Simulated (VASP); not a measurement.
Data:

```xyz
2
Lattice="0.0000 2.2241 2.2241 2.2241 0.0000 2.2241 2.2241 2.2241 0.0000" Properties=species:S:1:pos:R:3 pbc="T T T"
Nb     0.0000     0.0000     0.0000
C      2.2241     2.2241     2.2241
```

All values below come from PBEsol GGA, VASP's PBE PAW potentials (set 64) (plane waves; VASP). Run with 600 eV cut-off, 14×14×14 Γ-centred mesh, first-order Methfessel-Paxton smearing of 0.10 eV, potentials Nb_sv C.

Stress in GPa, positive for a compressed cell; the cube axes lie along x, y and z, and the ions stay on their sites.

| strain | σxx | σyy | σzz |
|---|---|---|---|
| none | -0.12 | -0.12 | -0.12 |
| εxx = +1.5 %, εyy = +1.5 % | -11.54 | -11.54 | -3.77 |
| εxx = -2.0 %, εyy = -2.0 % | 18.79 | 18.79 | 5.18 |
| εyy = +1.5 % | -2.02 | -9.78 | -2.02 |

### Question
Fit C11 and C12 to these rows, and predict the stress for εxx = +3.0 %, εyy = +3.0 %, εzz = +3.0 %.

### Answer
Least squares on Δσ_i = −C11 ε_i − C12 (ε_j + ε_k) over all components shown gives C11 = 729 GPa and C12 = 135 GPa, and so σxx, σyy, σzz = -30.08, -30.08, -30.08 GPa. The run gave -23.66, -23.66, -23.66 GPa; the difference holds the non-linear terms and numerical noise.

Left out are shears, moved atoms, failed runs and, from the fit, strains over 2.5 %.

The compound is NbC in the rock salt structure. The electron count is odd and the run is not spin-polarised, which forces a metal.
